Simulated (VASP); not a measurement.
The system is CuF.

```
Cu F
1.0
     2.22183    0.00000    0.00000
     0.00000    2.22183    0.00000
     0.00000    0.00000    2.22183
Cu F
1 1
Cartesian
  0.0000 0.0000 0.0000
  1.1109 1.1109 1.1109
```

The cell was built by a generator and needn't be a form met in nature.

- Program: VASP 6.6.1
- Task: relaxation of cell and atoms
- Functional: PBE
- Potentials or basis: VASP PAW PBE potentials, release 64 (Cu, F)
- Cutoff: 600 eV
- k mesh: 10 × 10 × 10
- Occupations: fermi-dirac, width 0.02 eV
- Spin: no spin polarisation

At the start: pressure 340.6 GPa; volume 5.48 Å³/atom.

Q: How do energy, volume and symmetry change on relaxing?

A: Over 9 steps the energy falls by 2878.0 meV/atom and the volume is 10.03 Å³/atom (+82.9 %); space group Pm-3m (No. 221, to 0.05 Å).

Step by step:
| step | energy change (eV) | largest force (eV/Å) | pressure (GPa) | volume (Å³) |
| --- | --- | --- | --- | --- |
| 1 | 0.0000 | 0.0000 | 340.58 | 10.97 |
| 2 | 1.6651 | 0.0000 | -96.61 | 41.83 |
| 3 | -5.6078 | 0.0000 | -18.25 | 22.47 |
| 4 | -5.7275 | 0.0000 | -8.73 | 21.09 |
| 5 | -5.7560 | 0.0000 | 0.20 | 20.05 |
| 6 | -5.7548 | 0.0000 | -1.94 | 20.27 |
| 7 | -5.7556 | 0.0000 | 1.06 | 19.95 |
| 8 | -5.7560 | 0.0000 | -0.15 | 20.07 |
| 9 | -5.7560 | 0.0000 | 0.05 | 20.06 |

Final structure:
```
Cu F
1.0
     2.71695    0.00000    0.00000
     0.00000    2.71695    0.00000
     0.00000    0.00000    2.71695
Cu F
1 1
Direct
  0.00000 0.00000 0.00000
  0.50000 0.50000 0.50000
```

Caveat: the volume moved by over 15 % at a fixed basis, so the end points are rough; the run has no spin polarisation.

Cost: the PBE cell relaxation behind this (2 atoms in its input) took 66 s of wall time on one MPI rank of Intel Xeon Platinum 8488C (Sapphire Rapids). The command was `mpirun -np 1 vasp_std > vasp.out`. The host was shared with other jobs, which can slow a run.
